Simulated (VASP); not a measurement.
# CaZn8Ge7P16 (a cell with a defect) in VASP: single point with PBEsol

Aim: the single point of CaZn8Ge7P16 (a cell with a defect) with PBEsol.

Program: VASP 6.6.1. These are calculated values, not measurements. Logs are shortened: lines on timing, memory, paths and dates and some standing lists are left out, and cuts for length are marked.

## 1. The cell of the first run

The cell holds a defect, 64 atoms: a = 10.848 Å, b = 10.848 Å, c = 10.709 Å, α = 90.00°, β = 90.00°, γ = 90.00°.

## 2. Single point, PBEsol

The input, INCAR:

```
PREC = Accurate
ENCUT = 410
EDIFF = 1E-6
ISMEAR = -1
SIGMA = 0.05
LREAL = Auto
LASPH = T
NELM = 120
ALGO = Normal
ISIF = 2
LWAVE = F
LCHARG = T
GGA = PS
LELF = T
LVHAR = T
ISYM = 0
NBANDS = 322
GGA_COMPAT = F
```

The input, KPOINTS:

```
Automatic mesh
0
Gamma
  1 1 1
  0.25 0.25 0.25
```

The input, POSCAR:

```
CaZn8Ge7P16
1.0
   10.8482650000     -0.0000890000     -0.0000310000
   -0.0000890000     10.8482650000     -0.0000310000
   -0.0000300000     -0.0000300000     10.7085280000
Zn Ge Ca P
16 14 2 32
Direct
    0.0055000000      0.0070850000      0.0088330000
    0.9763480000      0.4973380000      0.0136440000
    0.5115340000      0.9669360000      0.0470730000
    0.4982380000      0.4951450000      0.0067640000
    0.0215920000      0.2457160000      0.2554910000
    0.9965780000      0.7536920000      0.2545590000
    0.4998540000      0.2620980000      0.2523270000
    0.5561780000      0.7405620000      0.2606670000
    0.2574080000      0.9949420000      0.7486110000
    0.2501510000      0.5038870000      0.7555010000
    0.7525760000      0.9967930000      0.7563860000
    0.7391670000      0.4993790000      0.7409120000
    0.2543100000      0.2451820000      0.5077130000
    0.2490410000      0.7658010000      0.4855020000
    0.7384000000      0.2581530000      0.4885130000
    0.7472770000      0.7374800000      0.5130320000
    0.9920040000      0.0044190000      0.5150570000
    0.0040350000      0.5018070000      0.4965220000
    0.5025070000      0.0019560000      0.5018310000
    0.2373820000      0.0098210000      0.2581360000
    0.2507310000      0.5097420000      0.2229970000
    0.7626490000      0.0084290000      0.2563240000
    0.7505310000      0.4884170000      0.2572160000
    0.2413410000      0.7441370000      0.9951560000
    0.7520070000      0.2450100000      0.0055370000
    0.7621550000      0.7485550000      0.9982280000
    0.9894250000      0.2594290000      0.7459520000
    0.0119970000      0.7472580000      0.7481470000
    0.5129880000      0.2250950000      0.7681700000
    0.5083300000      0.7490870000      0.7516570000
    0.4102240000      0.5105050000      0.4881280000
    0.2556910000      0.2521770000      0.9188160000
    0.1407830000      0.1324730000      0.1171660000
    0.1078480000      0.6277810000      0.1164630000
    0.6270480000      0.1242890000      0.1368140000
    0.6425840000      0.6135420000      0.1164020000
    0.1236540000      0.1280250000      0.6336670000
    0.1387820000      0.6266880000      0.6117220000
    0.6348790000      0.1217960000      0.6224930000
    0.6055080000      0.6156780000      0.6186720000
    0.3667430000      0.3704720000      0.1184770000
    0.3504860000      0.8483380000      0.1560910000
    0.8764070000      0.3613080000      0.1384880000
    0.8777600000      0.8788280000      0.1253310000
    0.3776550000      0.1255580000      0.3758280000
    0.3528160000      0.6944480000      0.3032320000
    0.8826460000      0.1345750000      0.3832900000
    0.8740730000      0.6227580000      0.3753680000
    0.1443960000      0.3883310000      0.3766010000
    0.1113850000      0.8869920000      0.3816360000
    0.6120230000      0.3914290000      0.3828460000
    0.6430820000      0.8849960000      0.3860410000
    0.0840280000      0.4144860000      0.8552730000
    0.1254370000      0.8781180000      0.8759350000
    0.6279890000      0.3690060000      0.8807140000
    0.6255660000      0.8749830000      0.8852620000
    0.3637860000      0.3398160000      0.6698170000
    0.3809590000      0.8699360000      0.6213000000
    0.8688790000      0.3782390000      0.6130000000
    0.8745030000      0.8666270000      0.6320450000
    0.4131170000      0.0662250000      0.8816810000
    0.3785600000      0.6277920000      0.8782220000
    0.8778680000      0.1262670000      0.8763740000
    0.8749390000      0.6209460000      0.8627830000
```

Potentials or basis: VASP PAW PBE potentials, release 64 (Zn, Ge_d, Ca_sv, P).

Started as:

```
$ cat potpaw_PBE.64/Zn/POTCAR potpaw_PBE.64/Ge_d/POTCAR potpaw_PBE.64/Ca_sv/POTCAR potpaw_PBE.64/P/POTCAR > POTCAR
$ mpirun -np 1 vasp_std > vasp.out
```

OUTCAR:

```text
PREC = Accurate
   ENCUT = 410
   EDIFF = 1E-6
   ISMEAR = -1
   LREAL = Auto
   LASPH = T
   NELM = 120
   ISIF = 2
   GGA = PS
   ISYM = 0

 ion  position               nearest neighbor table
   1  0.005  0.007  0.009-  33 2.31  44 2.33  63 2.37  54 2.38
   2  0.976  0.497  0.014-  53 2.25  43 2.27  34 2.29  64 2.37
   3  0.512  0.967  0.047-  35 2.33  61 2.33  56 2.35  42 2.46
   4  0.498  0.495  0.007-  41 2.30  36 2.34  62 2.38  55 2.38
   5  0.022  0.246  0.255-  33 2.32  47 2.37  43 2.37  49 2.42
   6  0.997  0.754  0.255-  44 2.33  48 2.34  50 2.34  34 2.35
[... 44 lines left out ...]
  51  0.612  0.391  0.383-  23 2.27  15 2.29   7 2.32  31 2.78
  52  0.643  0.885  0.386-   8 2.27  22 2.32  19 2.34  16 2.38
  53  0.084  0.414  0.855-   2 2.25  27 2.29  10 2.31  32 2.65
  54  0.125  0.878  0.876-  24 2.31  28 2.32   9 2.35   1 2.38
  55  0.628  0.369  0.881-  25 2.33  29 2.33   4 2.38  12 2.39
  56  0.626  0.875  0.885-   3 2.35  30 2.35  26 2.35  11 2.36
  57  0.364  0.340  0.670-  29 2.30  13 2.34  10 2.35  31 2.73  32 3.06
  58  0.381  0.870  0.621-  19 2.33  14 2.33   9 2.34  30 2.36
  59  0.869  0.378  0.613-  27 2.32  15 2.34  18 2.35  12 2.36
  60  0.875  0.867  0.632-  17 2.33  28 2.33  16 2.34  11 2.35
  61  0.413  0.066  0.882-   3 2.33   9 2.34  29 2.37  32 2.67
  62  0.379  0.628  0.878-  24 2.32  10 2.34  30 2.36   4 2.38
  63  0.878  0.126  0.876-  25 2.33  11 2.34  27 2.35   1 2.37
  64  0.875  0.621  0.863-  26 2.35  28 2.37  12 2.37   2 2.37

IMPORTANT INFORMATION: All symmetrisations will be switched off!
NOSYMM: (Re-)initialisation of all symmetry stuff for point group C_1.

----------------------------------------------------------------------------------------

                                     Primitive cell

  volume of cell :    1260.2315

  direct lattice vectors                    reciprocal lattice vectors
    10.848265000 -0.000089000 -0.000031000     0.092180639  0.000000756  0.000000258
    -0.000089000 10.848265000 -0.000031000     0.000000756  0.092180639  0.000000258
    -0.000030000 -0.000030000 10.708528000     0.000000267  0.000000267  0.093383516

  length of vectors
    10.848265000 10.848265000 10.708528000     0.092180639  0.092180639  0.093383516

  position of ions in fractional coordinates (direct lattice)
     0.005500000  0.007085000  0.008833000
     0.976348000  0.497338000  0.013644000
     0.511534000  0.966936000  0.047073000
     0.498238000  0.495145000  0.006764000
     0.021592000  0.245716000  0.255491000
     0.996578000  0.753692000  0.254559000
[... 56 lines left out ...]
     0.877868000  0.126267000  0.876374000
     0.874939000  0.620946000  0.862783000

[... 127 lines left out ...]
   NUPDOWN=      -1.0000    fix difference up-down
   EMIN   =  10.00;   EMAX   =-10.00  energy-range for DOS
   EFERMI =   0.00;   METHOD = LEGACY
   ISMEAR =    -1;   SIGMA  =   0.05  broadening in eV -4-tet -1-fermi 0-gaus
   EFERMI_NEDOS =   21; number of points for ismear=-14 and -15
   IALGO  =     38    algorithm
   IMIX   =      4    mixing-type and parameters
     AMIX     =   0.40;   BMIX     =  1.00
     AMIX_MAG =   1.60;   BMIX_MAG =  1.00
  volume/ion in A,a.u.               =      19.69       132.88
  Fermi-wavevector in a.u.,A,eV,Ry     =   1.255184  2.371954 21.435810  1.575488
  Thomas-Fermi vector in A             =   2.388953
   LORBIT       =      0    0 simple, 1 ext, 2 COOP (PROOUT), +10 PAW based schemes
   GGA     = PS    functional components
   LHFCALC =     F    Hartree Fock is set to
   AEXX    =    0.0000 exact exchange contribution
   IVDW    =     0    specifies the selected vdW correction
   LEPSILON=     F    determine dielectric tensor
   LRPA    =     F    only Hartree local field effects (RPA)
 non-spin polarized calculation
  energy-cutoff  :      410.00
  volume of cell :     1260.23
 maximum number of plane-waves:     23758
   NGX = 35   NGY = 35   NGZ = 35

 number of electron     567.9999985 magnetization

 Free energy of the ion-electron system (eV)
  ---------------------------------------------------
  ext. energy  EPLUGINS =         0.00000000
  ---------------------------------------------------
  free energy    TOTEN  =      -294.85081572 eV

  energy without entropy =     -294.79892550  energy(sigma->0) =     -294.82487061

 E-fermi :   4.4218     XC(G=0): -10.1135

 val. band max:        4.3247626808   @ k =  -0.2500  -0.2500   0.2500
 cond. band min:       4.5276960821   @ k =  -0.2500  -0.2500   0.2500
 fundamental gap:      0.2029334013
 Fermi energy:         4.4218347585

 k-point     1 :       0.2500    0.2500    0.2500
  band No.  band energies     occupation
      1     -35.9514      2.00000
      2     -35.3588      2.00000
      3     -20.5928      2.00000
      4     -20.5812      2.00000
      5     -20.5791      2.00000
      6     -20.5747      2.00000
[... 288 lines left out ...]
    295       6.2530      0.00000
    296       6.2950      0.00000

 k-point     2 :      -0.2500   -0.2500    0.2500
  band No.  band energies     occupation
      1     -35.9514      2.00000
      2     -35.3588      2.00000
      3     -20.5928      2.00000
      4     -20.5812      2.00000
      5     -20.5791      2.00000
      6     -20.5747      2.00000
[... 288 lines left out ...]
    295       6.2266      0.00000
    296       6.3049      0.00000
 [bands above 296 left out]

------------------------ aborting loop because EDIFF is reached ----------------------------------------

  FORCE on cell =-STRESS in cart. coord.  units (eV):
  Direction    XX          YY          ZZ          XY          YZ          ZX
  --------------------------------------------------------------------------------------
  -------------------------------------------------------------------------------------
  Total        6.2025566      0.9079005      5.3370931     -7.6493264      3.7873536      3.0792479
  in kB        7.8855315      1.1542462      6.7852369     -9.7248616      4.8149978      3.9147577
  external PRESSURE =       5.2750049 kB  Pullay stress =       0.0000000 kB

 VOLUME and BASIS-vectors are now :
 -----------------------------------------------------------------------------
  energy-cutoff  :      410.00
  volume of cell :     1260.23
      direct lattice vectors                 reciprocal lattice vectors
    10.848265000 -0.000089000 -0.000031000     0.092180639  0.000000756  0.000000258
    -0.000089000 10.848265000 -0.000031000     0.000000756  0.092180639  0.000000258
    -0.000030000 -0.000030000 10.708528000     0.000000267  0.000000267  0.093383516

 POSITION                                       TOTAL-FORCE (eV/Angst)
 -----------------------------------------------------------------------------------
      0.05966      0.07686      0.09459        -0.009213      0.001112      0.010029
     10.59164      5.39517      0.14606        -0.048095      0.033447     -0.035244
      5.54917     10.48953      0.50404        -0.011466      0.016150     -0.012883
      5.40497      5.37142      0.07240         0.016631      0.003508     -0.052051
      0.23421      2.66558      2.73592         0.005106     -0.013039     -0.018341
     10.81107      8.17615      2.72590        -0.023782      0.015162      0.014694
[... 56 lines left out ...]
      9.52331      1.36967      9.38464         0.032858      0.052654      0.031934
      9.49149      6.73608      9.23909        -0.021507      0.084722      0.110954
 -----------------------------------------------------------------------------------
    total drift:                               -0.008674      0.001786     -0.006295

  FREE ENERGIE OF THE ION-ELECTRON SYSTEM (eV)
  ---------------------------------------------------
  free  energy   TOTEN  =      -294.8508157202 eV

  energy  without entropy=     -294.7989255015  energy(sigma->0) =     -294.82487061
```

Wall time 46 min (1 thread of Intel Xeon 8259CL, shared host); peak memory 1 GiB.

What came out:

```
Free energy            : -294.8508 eV
Pressure               : 0.5 GPa
Largest force          : 0.241 eV/Å
Band gap on the k mesh : 0.20 eV
```

Forces on the atoms (eV/Å):
```
Zn  -0.009  0.001  0.010
Zn  -0.048  0.033 -0.035
Zn  -0.011  0.016 -0.013
Zn   0.017  0.004 -0.052
Zn   0.005 -0.013 -0.018
Zn  -0.024  0.015  0.015
Zn   0.005 -0.025  0.024
Zn   0.034 -0.008  0.010
Zn   0.033 -0.006  0.005
Zn   0.029 -0.009 -0.016
Zn  -0.010 -0.013 -0.016
Zn  -0.021 -0.007 -0.015
Zn  -0.004 -0.001  0.032
Zn   0.000 -0.009  0.052
Zn   0.014 -0.050 -0.011
Zn   0.010 -0.005 -0.012
Ge  -0.052 -0.039 -0.048
Ge  -0.028 -0.058  0.033
Ge  -0.034 -0.044  0.021
Ge  -0.083 -0.045 -0.046
Ge  -0.118  0.009  0.029
Ge  -0.026 -0.024  0.012
Ge  -0.026 -0.030 -0.007
Ge  -0.032 -0.045  0.021
Ge  -0.042 -0.039 -0.020
Ge  -0.060 -0.036 -0.087
Ge  -0.009 -0.041  0.030
Ge  -0.048 -0.040 -0.053
Ge  -0.029 -0.094 -0.028
Ge  -0.074 -0.032 -0.011
Ca   0.043  0.021 -0.043
Ca   0.021 -0.026 -0.067
P    0.061 -0.050  0.082
P    0.077 -0.005  0.044
P    0.037 -0.004  0.053
P    0.043  0.071  0.031
P    0.019  0.044  0.028
P   -0.098  0.071  0.029
P   -0.003  0.044 -0.028
P    0.015  0.051  0.128
P    0.054  0.045  0.071
P   -0.133 -0.115  0.109
P   -0.037  0.029 -0.001
P    0.016  0.040 -0.008
P    0.059  0.050 -0.057
P    0.094  0.140 -0.172
P   -0.031 -0.021 -0.045
P    0.015  0.014 -0.013
P    0.064  0.059 -0.012
P    0.030  0.028  0.006
P   -0.013  0.013  0.012
P    0.019 -0.012 -0.024
P   -0.002 -0.060 -0.075
P    0.041 -0.011 -0.017
P    0.044  0.020 -0.030
P    0.038 -0.058 -0.035
P   -0.042 -0.068  0.121
P    0.048  0.003 -0.005
P    0.051  0.055  0.005
P    0.065 -0.015  0.034
P    0.018  0.118 -0.061
P    0.019  0.026 -0.011
P    0.033  0.053  0.032
P   -0.022  0.085  0.111
```

Caveat: the k points lie up to 0.59 Å⁻¹ apart; the PAW data sets were made with another functional, which shifts forces and pressure a little.
